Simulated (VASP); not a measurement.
Data:

```xyz
8
Lattice="4.1387 0.0000 0.0000 -2.0694 3.5842 0.0000 0.0000 0.0000 13.5491" Properties=species:S:1:pos:R:3 pbc="T T T"
Cd     0.0125     0.0118     0.0086
Cd     0.0587    -0.0015     6.7810
Cd     2.0622     1.2016    10.1636
Cd    -0.0264     2.4059     3.3611
S     -0.0377    -0.0410    10.9906
S     -0.0405     0.0365     4.2514
S      2.0522     1.1885     7.6197
S      0.0578     2.3666     0.8757
```

Computed with PBE GGA, VASP's PBE PAW potentials (set 64) (plane waves; VASP). Numerical set-up: 300 eV cut-off, 6×6×2 Γ-centred mesh, first-order Methfessel-Paxton smearing of 0.10 eV, potentials Cd S.

At this cut-off the stress carries a Pulay error, which pulls relaxed volumes low.

Problem. Give the stress tensor in GPa (positive for a compressed cell).

Solution. 
```
1.91  0.54  0.23
0.54  2.79  0.25
0.23  0.25  2.38
```
The pressure is its mean diagonal, 2.36 GPa.

The structure was generated: CdS was put into an ordered model structure, which need not be its known phase. The cell was not relaxed at this level, atoms are displaced from their ideal sites.
